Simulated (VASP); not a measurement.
Output of a VASP run:

OUTCAR:
```
 ion  position               nearest neighbor table
   1  0.250  0.250  0.250-   3 2.54   3 2.54   3 2.54   3 2.54
   2  0.750  0.750  0.750-   3 2.54   3 2.54   3 2.54   3 2.54
   3  0.000  0.000  0.000-   2 2.54   2 2.54   2 2.54   1 2.54   1 2.54   1 2.54   2 2.54   1 2.54
  LATTYP: Found a face centered cubic cell.
 ALAT       =     5.8605284532
 Subroutine PRICEL returns:
 Original cell was already a primitive cell.
 Subroutine GETGRP returns: Found 48 space group operations
The static configuration has the point symmetry O_h .
The dynamic configuration has the point symmetry O_h .
 Subroutine INISYM returns: Found 48 space group operations
 Subroutine IBZKPT returns following result:
 Found     20 irreducible k-points:

 Following reciprocal coordinates:
            Coordinates               Weight
  0.000000  0.000000  0.000000      1.000000
  0.142857  0.000000  0.000000      8.000000
  0.285714  0.000000  0.000000      8.000000
  0.428571  0.000000  0.000000      8.000000
  0.142857  0.142857  0.000000      6.000000
  0.285714  0.142857  0.000000     24.000000
  0.428571  0.142857  0.000000     24.000000
 -0.428571  0.142857  0.000000     24.000000
 -0.285714  0.142857  0.000000     24.000000
 -0.142857  0.142857  0.000000     12.000000
  0.285714  0.285714  0.000000      6.000000
  0.428571  0.285714  0.000000     24.000000
 -0.428571  0.285714  0.000000     24.000000
 -0.285714  0.285714  0.000000     12.000000
  0.428571  0.428571  0.000000      6.000000
 -0.428571  0.428571  0.000000     12.000000
  0.428571  0.285714  0.142857     24.000000
 -0.428571  0.285714  0.142857     48.000000
 -0.428571  0.428571  0.142857     24.000000
 -0.285714  0.428571  0.142857     24.000000
   k-points           NKPTS =     20   k-points in BZ     NKDIM =     20   number of bands    NBANDS=     10
   number of dos      NEDOS =    301   number of ions     NIONS =      3
   total plane-waves  NPLWV =  32768
   dimension x,y,z NGX =    32 NGY =   32 NGZ =   32
   dimension x,y,z NGXF=    64 NGYF=   64 NGZF=   64
   ions per type =               2   1
   PREC   = accura    normal or accurate (medium, high low for compatibility)
   ISTART =      0    job   : 0-new  1-cont  2-samecut
   ICHARG =      2    charge: 1-file 2-atom 10-const
   ISPIN  =      1    spin polarized calculation?
   LNONCOLLINEAR =      F non collinear calculations
   LSORBIT =      F    spin-orbit coupling
   INIWAV =      1    electr: 0-lowe 1-rand  2-diag
   ENCUT  =  520.0 eV  38.22 Ry    6.18 a.u.   7.71  7.71  7.71*2*pi/ulx,y,z
   NELM   =    100;   NELMIN=  2; NELMDL= -5     # of ELM steps
   EDIFF  = 0.1E-06   stopping-criterion for ELM
   LREAL  =      F    real-space projection
   NLSPLINE    = F    spline interpolate recip. space projectors
   LMAXMIX     =    4 max onsite mixed and CHGCAR
   VOSKOWN=      0    Vosko Wilk Nusair interpolation
   EDIFFG = 0.1E-05   stopping-criterion for IOM
   NSW    =      0    number of steps for IOM
   NBLOCK =      1;   KBLOCK =      1    inner block; outer block
   IBRION =     -1    ionic relax: 0-MD 1-quasi-New 2-CG
   NFREE  =      0    steps in history (QN), initial steepest desc. (CG)
   ISIF   =      2    stress and relaxation
   ISYM   =      2    0-nonsym 1-usesym 2-fastsym
   TEIN   =    0.0    initial temperature
   TEBEG  =    0.0;   TEEND  =   0.0 temperature during run
   SMASS  =  -3.00    Nose mass-parameter (am)
   PSTRESS=    0.0 pullay stress
   NELECT =      12.0000    total number of electrons
   EFERMI =   0.00;   METHOD = LEGACY
   ISMEAR =     0;   SIGMA  =   0.05  broadening in eV -4-tet -1-fermi 0-gaus
   IALGO  =     38    algorithm
   LDIAG  =      T    sub-space diagonalisation (order eigenvalues)
   IMIX   =      4    mixing-type and parameters
     AMIX     =   0.40;   BMIX     =  1.00
     AMIX_MAG =   1.60;   BMIX_MAG =  1.00
     AMIN     =   0.10
   GGA     = BO    functional components
   VOSKOWN =     0    Vosko Wilk Nusair interpolation
   LHFCALC =     F    Hartree Fock is set to
...
```

OSZICAR:
```
       N       E                     dE             d eps       ncg     rms          rms(c)
DAV:   1     0.436824570447E+02    0.43682E+02   -0.59681E+03   400   0.121E+03
DAV:   2    -0.180398465584E+01   -0.45486E+02   -0.43589E+02   516   0.187E+02
DAV:   3    -0.783836880579E+01   -0.60344E+01   -0.60190E+01   674   0.555E+01
DAV:   4    -0.811218978252E+01   -0.27382E+00   -0.27356E+00   594   0.131E+01
DAV:   5    -0.811658765580E+01   -0.43979E-02   -0.43974E-02   602   0.169E+00    0.271E+00
DAV:   6    -0.788612693997E+01    0.23046E+00   -0.42666E-01   432   0.290E+00    0.164E+00
DAV:   7    -0.786579799459E+01    0.20329E-01   -0.19324E-01   536   0.212E+00    0.777E-01
DAV:   8    -0.787188780304E+01   -0.60898E-02   -0.21564E-02   478   0.111E+00    0.227E-01
DAV:   9    -0.787170854760E+01    0.17926E-03   -0.14267E-03   590   0.227E-01    0.112E-01
DAV:  10    -0.787187625102E+01   -0.16770E-03   -0.28542E-04   440   0.137E-01    0.404E-02
DAV:  11    -0.787188109041E+01   -0.48394E-05   -0.16166E-05   562   0.380E-02    0.158E-02
DAV:  12    -0.787188464587E+01   -0.35555E-05   -0.93050E-06   442   0.222E-02    0.967E-03
DAV:  13    -0.787188380628E+01    0.83959E-06   -0.17617E-06   502   0.101E-02    0.188E-03
DAV:  14    -0.787188369987E+01    0.10641E-06   -0.51596E-08   306   0.233E-03    0.242E-04
DAV:  15    -0.787188370097E+01   -0.11029E-08   -0.22090E-08   224   0.128E-03
   1 F= -.78718837E+01 E0= -.78718837E+01  d E =-.554608E-26
```

### OUTCAR
```
------------------------ aborting loop because EDIFF is reached ----------------------------------------
  FORCE on cell =-STRESS in cart. coord.  units (eV):
  Direction    XX          YY          ZZ          XY          YZ          ZX
  --------------------------------------------------------------------------------------
  Total        0.8197953      0.8197953      0.8197953      0.0000000      0.0000000      0.0000000
  in kB       26.1015106     26.1015106     26.1015106      0.0000000      0.0000000      0.0000000
  external PRESSURE =      26.1015106 kB  Pullay stress =       0.0000000 kB
  volume of cell :       50.32
      direct lattice vectors                 reciprocal lattice vectors
     0.000000000  2.930264227  2.930264227    -0.170633077  0.170633077  0.170633077
     2.930264227  0.000000000  2.930264227     0.170633077 -0.170633077  0.170633077
     2.930264227  2.930264227  0.000000000     0.170633077  0.170633077 -0.170633077
 POSITION                                       TOTAL-FORCE (eV/Angst)
 -----------------------------------------------------------------------------------
      1.46513      1.46513      1.46513         0.000000      0.000000      0.000000
      4.39540      4.39540      4.39540        -0.000000     -0.000000     -0.000000
      0.00000      0.00000      0.00000        -0.000000      0.000000     -0.000000
 -----------------------------------------------------------------------------------
    total drift:                                0.000000     -0.000000      0.000000
  FREE ENERGIE OF THE ION-ELECTRON SYSTEM (eV)
  ---------------------------------------------------
  free  energy   TOTEN  =        -7.8718837010 eV

  energy  without entropy=       -7.8718837010  energy(sigma->0) =       -7.87188370
```
(Selected blocks of OUTCAR.)

### POSCAR
```
Li2Se
1
    0.0000000000     2.9302642266     2.9302642266
    2.9302642266     0.0000000000     2.9302642266
    2.9302642266     2.9302642266     0.0000000000
Li Se
2 1
Direct
  0.2500000000   0.2500000000   0.2500000000
  0.7500000000   0.7500000000   0.7500000000
  1.0000000000   0.0000000000   0.0000000000
```

**Question.** Write an INCAR and KPOINTS that could have produced this output.

**Answer.** Several could match; the one computed here: the input of the run itself, optB88-vdW, plane waves, VASP's PBE PAW potentials (set 64).

**INCAR**
```
# general
SYSTEM  =Li2Se
PREC    =Accurate
ENCUT   =520
LREAL   =.FALSE.
LASPH   =.TRUE.

# electronic loop
EDIFF   =1E-7
NELM    =100
ALGO    =Normal
LMAXMIX =4

# smearing
ISMEAR  =0
SIGMA   =0.05

# functional
GGA     =BO
LUSE_VDW=.TRUE.
AGGAC   =0.0
PARAM1  =0.1833333333
PARAM2  =0.22

# ions
ISIF    =2

# output
LWAVE   =.FALSE.
LCHARG  =.FALSE.
```

KPOINTS:
```
Automatic
0
gamma
7 7 7
```

POTCAR, in this order: Li_sv Se (PBE.64 set). Program: vasp_std.

The compound is Li2Se in the antifluorite structure. This cell is one point of a volume scan, at 0.94 of the reference volume.
